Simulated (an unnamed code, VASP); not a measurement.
**Cross-check of Ta9Te7Se11 (TaSe1.2Te0.8, 1T polymorph) between VASP and the unnamed code**

Aim: how closely do two programs agree when they are given the same cell, functional and k mesh? The cell is invented: As first built, before any earlier steps moved the atoms or strained the cell (in the runner's words): 3x3x1 conventional cells of the TaSe2 type (27 atoms: 11 Se, 7 Te, 9 Ta); Se/Te share their sites, the best of 600 random draws by like-pair counts in two shells; start lattice of TaSe2; atoms moved at random by 0.02 A. It may not be a known or stable phase. Of the first pair: The structure shown is the start of the unnamed-code relaxation below; VASP solves that cell, so the two are compared at the walk's first step.

Calculated with the unnamed code; plane waves, with VASP 6.6.1 beside it; PBE.

## Step 1: The starting structure

The cell holds 27 atoms: 11 Se, 7 Te and 9 Ta. Cell: a = 10.530 Å, b = 10.530 Å, c = 6.600 Å, α = 90.0°, β = 90.0°, γ = 120.0°. It derives from TaSe2 (TaSe2 type, space group 164), repeated 3×3×1. As first built, before any earlier steps moved the atoms or strained the cell (in the runner's words): 3x3x1 conventional cells of the TaSe2 type (27 atoms: 11 Se, 7 Te, 9 Ta); Se/Te share their sites, the best of 600 random draws by like-pair counts in two shells; start lattice of TaSe2; atoms moved at random by 0.02 A.

## Step 2: unnamed code: relaxation, PBE

The unnamed code runs on its default PAW (the set named soft_2) files.

The two programs are compared at the cell with which this relaxation starts, whose forces are those of its first step.

The input, input.yaml:

```yaml
crystal:
  lattice:
    - [10.52954, 0.0, 0.0]
    - [-5.26477, 9.11885, 0.0]
    - [0.0, 0.0, 6.5996]
  atoms:
    - { symbol: Se, position: [0.11151, 0.55571, 0.24563] }
    - { symbol: Se, position: [0.22254, 0.77402, 0.75015] }
    - { symbol: Se, position: [0.10788, 0.88748, 0.2451] }
    - { symbol: Se, position: [0.55744, 0.11336, 0.75102] }
    - { symbol: Se, position: [0.44692, 0.22686, 0.2491] }
    - { symbol: Se, position: [0.55351, 0.44618, 0.75382] }
    - { symbol: Se, position: [0.44509, 0.88978, 0.2493] }
    - { symbol: Se, position: [0.8907, 0.11342, 0.75465] }
    - { symbol: Se, position: [0.78026, 0.22358, 0.24417] }
    - { symbol: Se, position: [0.8883, 0.44868, 0.75096] }
    - { symbol: Se, position: [0.77702, 0.89127, 0.25013] }
    - { symbol: Te, position: [0.22344, 0.11404, 0.75195] }
    - { symbol: Te, position: [0.10905, 0.21935, 0.25293] }
    - { symbol: Te, position: [0.2234, 0.44615, 0.74874] }
    - { symbol: Te, position: [0.4436, 0.55177, 0.24478] }
    - { symbol: Te, position: [0.55862, 0.78108, 0.75848] }
    - { symbol: Te, position: [0.77653, 0.55288, 0.248] }
    - { symbol: Te, position: [0.88909, 0.77956, 0.75512] }
    - { symbol: Ta, position: [0.00429, 0.00161, 0.99987] }
    - { symbol: Ta, position: [0.00084, 0.33289, 0.99888] }
    - { symbol: Ta, position: [0.99891, 0.66634, 0.9984] }
    - { symbol: Ta, position: [0.33204, 0.99693, 0.99883] }
    - { symbol: Ta, position: [0.33383, 0.3318, 0.99713] }
    - { symbol: Ta, position: [0.33637, 0.66568, 0.0055] }
    - { symbol: Ta, position: [0.66728, 0.00124, 0.00287] }
    - { symbol: Ta, position: [0.66479, 0.33176, 0.00045] }
    - { symbol: Ta, position: [0.66757, 0.66846, 0.99876] }
kpoints:
  mp_grid: { grid: [3, 3, 4] }
hamiltonian:
  xc: pbe
scf:
  occupations: { method: methfessel_paxton, width: 0.15 }
output:
  forces: true
  stress: true
relax:
  f_tol: 0.02
  max_steps: 45
  cell: { stress_tol: 0.1 }
```

Launch:

```sh
$ dft run input.yaml --threads 32 --pin off --max-ram 143360MiB --backend cuda --events-out ev --progress --plain --runs-dir out
```

Numbers of over 12 decimals in the logs are rounded to 6 here.

Output:

```text
The last accepted step is kept in <dir> (removed where the run ends without a failure and the disk answers)
Engine: dft, aarch64-unknown-linux-gnu
Pseudopotentials: kind: paw
Pseudopotential: Se, paw, valence charge 16, recommended cutoff 420 eV (normal), Se.paw
Pseudopotential: Te, paw, valence charge 16, recommended cutoff 420 eV (normal), Te.paw
Pseudopotential: Ta, paw, valence charge 13, recommended cutoff 420 eV (normal), Ta.paw
Functional definition: PBE
  parameter kappa = 0.804
  parameter beta = 0.066725
  exchange = pbe_x(kappa = kappa, mu = beta*pi^2/3)
  correlation = pbe_c(beta = beta)
device memory: the entry about to start is reckoned to put 29.4 GiB on a device that reports 182.5 GiB free
GPU FFT provider: cuFFT
GPU libraries: cuBLAS 13.8.1, cuFFT 12.4.0, cuSOLVER 12.3.2
GPU matrix products: emulated (plane waves: as basis.precision tells), large ones in fixed point in workspaces of 1.00 GiB
Crystal: 27 atoms, lattice volume = 633.676 Å³
Basis set: ecut = 420 eV, 12413 PW (Γ), exchange–correlation on 144×144×90 points (8 copies of the dense FFT grid, shifted against one another)
Bands: 243, of which v1, the nominal top of the filled ones, is band 203 counted from 1 (202 counted from 0)
Symmetry: 1 space group operations
Space group: P1 (ITA 1), of the structure as read, at distance tolerance 8.6e-5 Å
k-points: 19 of 36 (time reversal used)
Non-local potential: Se, projectors of the file, l = 0: 2, l = 1: 2, l = 2: 3, l = 3: 1
Non-local potential: Te, projectors of the file, l = 0: 2, l = 1: 2, l = 2: 2, l = 3: 2
Non-local potential: Ta, projectors of the file, l = 0: 3, l = 1: 2, l = 2: 2, l = 3: 1
PAW form: soft (Blöchl's): semilocal exchange-correlation on the pseudo side does not see the compensation charge
PAW one-centre angular grid: Se, 590 points (default); XC on 64 Gauss nodes
PAW one-centre angular grid: Te, 590 points (default); XC on 64 Gauss nodes
PAW one-centre angular grid: Ta, 590 points (default); XC on 64 Gauss nodes
Initial density: superposition of atomic densities (neutral atoms: chi_scale 0, normalization atom), corrected by the library's trained network
Initial wavefunctions: pseudopotential atomic-orbital guess
GPU buffer pool allocated for 233280 grid points (all kernels)
GPU transforms: local potential and band sums: pruned to the plane-wave sphere, on 72×72×45
Functional: x = pbe(κ = 0.804, μ = 0.219515), c = pbe(β = 0.066725)
SCF iter   1: F=—  HF=-198421.616878 eV  |F-HF|=—  |Δ(HF+E_count)|=         —  Δρ=2.55e-3  dr2=4.26e-2  ethr=1.77e-3  ⟨swp⟩=6.0  Hψ=18277  notcnv=0
preconditioner: auto → LDOS  [metal: Δε(μ)=0.009 eV  Ē_g=8.182 eV  σ=0.150 eV  W_gap=0.05  n_scr=166 (ndim 8)  ℏωp=18.2 eV  f_vac=0.054  D(μ)=15.85/eV (n_scr^D=112)  β→1.0]
SCF iter   2: F=—  HF=-198421.621431 eV  |F-HF|=—  |Δ(HF+E_count)|=   4.55e-3  S|Δr|=    0.00e0  Δρ=7.68e-4  dr2=4.60e-3  ethr=1.05e-5  ⟨swp⟩=2.1  Hψ=9168  notcnv=0
SCF iter   3: F=—  HF=-198421.621576 eV  |F-HF|=—  |Δ(HF+E_count)|=   1.45e-4  S|Δr|=    0.00e0  Δρ=2.78e-4  dr2=1.00e-3  ethr=1.13e-6  ⟨swp⟩=2.0  Hψ=7868  notcnv=0
SCF iter   4: F=—  HF=-198421.622080 eV  |F-HF|=—  |Δ(HF+E_count)|=   5.03e-4  S|Δr|=    0.00e0  Δρ=9.12e-5  dr2=6.84e-5  ethr=2.48e-7  ⟨swp⟩=2.0  Hψ=7664  notcnv=0
SCF iter   5: F=—  HF=-198421.622751 eV  |F-HF|=—  |Δ(HF+E_count)|=   6.71e-4  S|Δr|=    0.00e0  Δρ=2.39e-5  dr2=5.94e-6  ethr=1.69e-8  ⟨swp⟩=2.0  Hψ=7769  notcnv=0
SCF iter   6: F=—  HF=-198421.622750 eV  |F-HF|=—  |Δ(HF+E_count)|=   4.71e-7  S|Δr|=    0.00e0  Δρ=6.92e-6  dr2=5.15e-7  ethr=1.47e-9  ⟨swp⟩=2.0  Hψ=6753  notcnv=0
SCF iter   7: F=-198421.622750 eV  HF=-198421.622750 eV  |F-HF|=3.94e-8  |Δ(HF+E_count)|=   2.27e-9  S|Δr|=    0.00e0  Δρ=2.14e-6  dr2=5.50e-8  ethr=2.47e-11  ⟨swp⟩=4.9  Hψ=15798  notcnv=0
SCF 1 converged in 7 iterations: F = -198421.622750 eV  dr2 = 5.50e-8
  greatest PAW one-centre occupation: 1.000 electrons in one spin orbital (limit 2), on the Se atom at site 5 (counted from 0), in its partial waves of l = 2
relax step   1: F+E_penalty+E_count = -198421.62275023 eV  Δ(F+E_penalty+E_count) = +0.000e0 eV  max|allowed force component| = 4.794e0 eV/Å  Δτ_max = 0.0000 Å  P = +11.302 GPa  Ω = 633.676 Å³  (7 SCF iters, dr2 threshold 1.00e-7 eV, accepted)
[...]
relax step  11: F+E_penalty+E_count = -198426.78108956 eV  Δ(F+E_penalty+E_count) = -4.138e-3 eV  max|allowed force component| = 3.990e-2 eV/Å  Δτ_max = 0.0195 Å  P = +0.017 GPa  Ω = 722.431 Å³  energy of the carried Pulay correction = -1.654e-2 eV  (7 SCF iters, dr2 threshold 4.43e-7 eV, accepted)
[...]
relax step  12: F+E_penalty+E_count = -198426.78155460 eV  Δ(F+E_penalty+E_count) = -4.650e-4 eV  max|allowed force component| = 3.656e-2 eV/Å  Δτ_max = 0.0132 Å  P = -0.001 GPa  Ω = 726.615 Å³  energy of the carried Pulay correction = -1.727e-2 eV  (8 SCF iters, dr2 threshold 9.95e-8 eV, accepted)
[...]
relax step  13: F+E_penalty+E_count = -198426.78217888 eV  Δ(F+E_penalty+E_count) = -6.243e-4 eV  max|allowed force component| = 1.616e-2 eV/Å  Δτ_max = 0.0082 Å  P = +0.021 GPa  Ω = 727.528 Å³  energy of the carried Pulay correction = -1.743e-2 eV  (7 SCF iters, dr2 threshold 8.35e-8 eV, accepted)
[...]
relax step  14: F+E_penalty+E_count = -198426.80949716 eV  Δ(F+E_penalty+E_count) = -2.732e-2 eV  max|allowed force component| = 1.603e-2 eV/Å  Δτ_max = 0.0000 Å  P = +0.049 GPa  Ω = 727.528 Å³  stress off target by 9.09e-2 GPa  SCF on the basis re-selected at this cell (its energy is not comparable with the rows above)  (9 SCF iters)
basis re-selected at this cell: Δ(F+E_penalty+E_count) = -2.732e-2 eV, ΔP = +0.028 GPa vs the last step (what re-selecting the basis moved, of the pressure what is left beyond the Pulay correction that the steps carried, after the strain that the cell walked since its last selection, with what the two solves' SCF thresholds leave and, on support functions, any second-order correction that the steps lacked; it is no measure of the basis error at this ecutwfc). The dense FFT grid was sized anew with the basis: this SCF ran on 72×72×50 points, the steps before it on 72×72×45, so part of this shift can come from that change (see relax.cell in the input reference). [rest of the remark cut]
SCF converged after 9 iterations
Stability not checked: this state was not tested for a lower state beside it, because cold or Methfessel-Paxton smearing, or corrected tetrahedra, fill the levels in a way that the test cannot read (fill_not_monotonic; see scf.lower_state_search)
Free energy (F): -198426.809497 eV
Harris-Foulkes:  -198426.809497 eV  (|F-HF|=5.82e-11)
Internal energy: -198426.829616 eV  (E = F + TS)
E sigma→0 (E₀):  -198426.814527 eV
Entropy (-TS):   0.020119 eV (0.745 meV/atom)
Fermi energy:    9.770375 eV
--- Per-component energies (eV) ---
  E_band       = -7744.491927
  E_kinetic    = 5853.733199
  E_local      = -51065.272226  (includes V_loc(G=0)·N_el)
  E_nonlocal   = -8595.843983
  E_hartree    = 25488.988154
  E_xc         = -3981.802657
  E_vxc        = -3644.401800  (∫ρ·V_xc dr)
  E_paw        = -129230.942444  (= ΣΔE_a)
  E_vpaw       = -1270.677451  (= ΣTr[D̂ρ^β])
  E_aug_tail   = -0.006515  (compensation charges beyond the density's cutoff)
  E_ewald      = -36895.683145
  E_smearing   = 0.020119  (= −TS)
  E_closure    = -0.000000  (closes the sum)
  Σ components = -198426.809497   (vs F -198426.809497, Δ=0.00e0)
--- Forces (eV/Å), atoms counted from 1 ---
  atom   1  Se     0.00654837    -0.00501635     0.00507626
  atom   2  Se     0.00325242    -0.00747529     0.00283580
  atom   3  Se    -0.00210356     0.00141001     0.00307414
  atom   4  Se     0.00161549     0.00134196    -0.00593641
  atom   5  Se    -0.00771631     0.00978991    -0.00083095
  atom   6  Se     0.00210052    -0.00270980     0.00081071
  atom   7  Se    -0.00538914    -0.00658388     0.01052122
  atom   8  Se    -0.00104498     0.01404821    -0.00357872
  atom   9  Se     0.01360813     0.01014642     0.00469236
  atom  10  Se     0.00444429    -0.00594897    -0.00635705
  atom  11  Se    -0.00356053    -0.00000757     0.00931526
  atom  12  Te     0.00325474     0.01602701     0.00232523
  atom  13  Te    -0.00596172     0.00781931    -0.00313838
  atom  14  Te    -0.00321394    -0.00429276    -0.00390093
  atom  15  Te     0.00537897     0.00658494     0.00895872
  atom  16  Te     0.00895785     0.00123905    -0.01051756
  atom  17  Te    -0.00202159    -0.00809408     0.00614109
  atom  18  Te    -0.00453934    -0.01464282    -0.00264994
  atom  19  Ta    -0.00519231    -0.00586056     0.00902175
  atom  20  Ta    -0.01036395    -0.01488850     0.00213906
  atom  21  Ta    -0.00288811    -0.00117135    -0.00197932
  atom  22  Ta     0.00365301     0.00260535    -0.00351227
  atom  23  Ta     0.00336352    -0.00005331    -0.00605493
  atom  24  Ta    -0.01297240    -0.00474795    -0.00005790
  atom  25  Ta     0.01039514    -0.01098218    -0.00928450
  atom  26  Ta     0.00730062     0.01155057     0.00176690
  atom  27  Ta    -0.00690219     0.00991126    -0.00888005
  max |Σ_I F_I| component: 3.01e-6 eV/Å
--- Stress (GPa, compression-positive) ---
        0.012523       0.003442      -0.006970
        0.003442       0.044575       0.003395
       -0.006970       0.003395       0.090031
  P = ⅓ Tr σ = 0.0490 GPa (0.490 kbar)
--- Band table (eV; the first three rows and the last of 19) ---
--- Relaxed structure (13 steps of the walk, 12 accepted, 1 SCFs on fresh bases) ---
  F+E_penalty+E_count = -198426.80949716 eV   max|allowed force component| = 1.603e-2 eV/Å   (the final SCF, on the basis selected at the relaxed cell)
  cell:  # Å, volume = 727.5281 Å³
    - [10.715608, -0.029303, 0.00471023]
    - [-5.383181, 9.315621, 0.150832]
    - [0.00295223, 0.110866, 7.301577]
  atoms:
    [... one line an atom ...]
```

Wall time 20 s (1 × NVIDIA GB200 with 32 threads of Arm Neoverse V2, shared host); peak memory 1.4 GiB.

(Part 1 of 3 ends here.)

[Lines on the potential files, build, host, timing and source positions are cut from VASP's logs without a mark.]

[Logs are printed without paths, hosts, clocks, repeated set-up lines and the standing remarks that a program may print on its own settings, such as how far it seeks lower states.]

[Hosts, paths, dates, database ids (printed as entryN), source tags and the programs' standing remarks are cut or masked in the printed files.]

[VASP runs that did not converge can be left out without a line of their own.]
